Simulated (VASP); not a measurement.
Given:

```xyz
5
Lattice="4.0154 0.0000 0.0000 -2.0077 3.4775 0.0000 0.0000 0.0000 6.8129" Properties=species:S:1:pos:R:3 pbc="T T T"
Ca     0.0000     0.0000     0.0000
Zn     0.0000     2.3183     4.3145
Zn     2.0077     1.1592     2.4984
P      2.0077     1.1592     5.0160
P      0.0000     2.3183     1.7969
```

The numbers are results of PBE GGA + U (Dudarev), VASP's PBE PAW potentials (set 64) (plane waves; VASP), not measurements. Numerical set-up: 400 eV cut-off, 6×6×3 Γ-centred mesh, Gaussian smearing of 0.050 eV, potentials Ca_sv Zn P, U − J: Zn 2.00 eV.

Task: Give the force on each atom (eV/Å).

Result: 
```csv
atom,Fx,Fy,Fz
Ca1,0.000,0.000,0.000
Zn2,0.000,0.000,-0.008
Zn3,0.000,0.000,0.008
P4,0.000,0.000,0.120
P5,0.000,0.000,-0.120
```

Task: Give the stress tensor in GPa (positive for a compressed cell).

Result: 
```
1.19  0.00  0.00
0.00  1.19  0.00
0.00  0.00  0.85
```
The pressure is its mean diagonal, 1.08 GPa.

The structure comes from a computed database's CaZn2P2 entry (P-3m1); how it stands against other phases isn't given here. The cell was not relaxed at this level. The run is one of a series of settings (LDAU = .TRUE., LDAUJ = 0 0 0, LDAUL = -1 2 -1, LDAUTYPE = 2, LDAUU = 0 2.0 0 against the base run), some of them coarse on purpose.
